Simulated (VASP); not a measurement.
Input:

```yaml
crystal:
  lattice:
    - [4.19604, 0.00000, 0.00000]
    - [-2.09802, 3.63388, 0.00000]
    - [0.00000, 0.00000, 4.84703]
  atoms:
    - { symbol: Mn, position: [0.33333, 0.66667, 0.93748], spin: 3.0 }
    - { symbol: Mn, position: [0.66667, 0.33333, 0.43748], spin: 3.0 }
    - { symbol: As, position: [0.33333, 0.66667, 0.43752], spin: -0.1 }
    - { symbol: As, position: [0.66667, 0.33333, 0.93752], spin: -0.1 }
```

Computed with PBEsol GGA, VASP's PBE PAW potentials (set 64) (plane waves; VASP 6.6.1). Settings: 400 eV cut-off, 8×8×6 Γ-centred mesh, first-order Methfessel-Paxton smearing of 0.10 eV, potentials Mn_pv As.

Question: Estimate the cell moment, energy per atom (σ→0), band gap (on the k-mesh) with the smallest direct gap where there is one.

Answer: 
```yaml
band gap (on the k-mesh): none (metal, semimetal or under 0.01 eV)
cell_moment: 6.08 μB
energy per atom (σ→0): -7.293 eV/atom
```

Question: Give the moment on each site (PAW-sphere projection).

Answer: 
| site | moment (μB) |
|---|---|
| Mn1 | 3.03 |
| Mn2 | 3.03 |
| As3 | -0.12 |
| As4 | -0.12 |

The absolute energy has meaning only against runs of the same code, potentials and settings.

The structure was generated: MnAs was put into the wurtzite type (P6_3mc), which need not be its known phase. It was relaxed first, which changed the volume by -30 %. The relaxed cell has space group P6_3/mmc. The start is the result of an earlier pass.
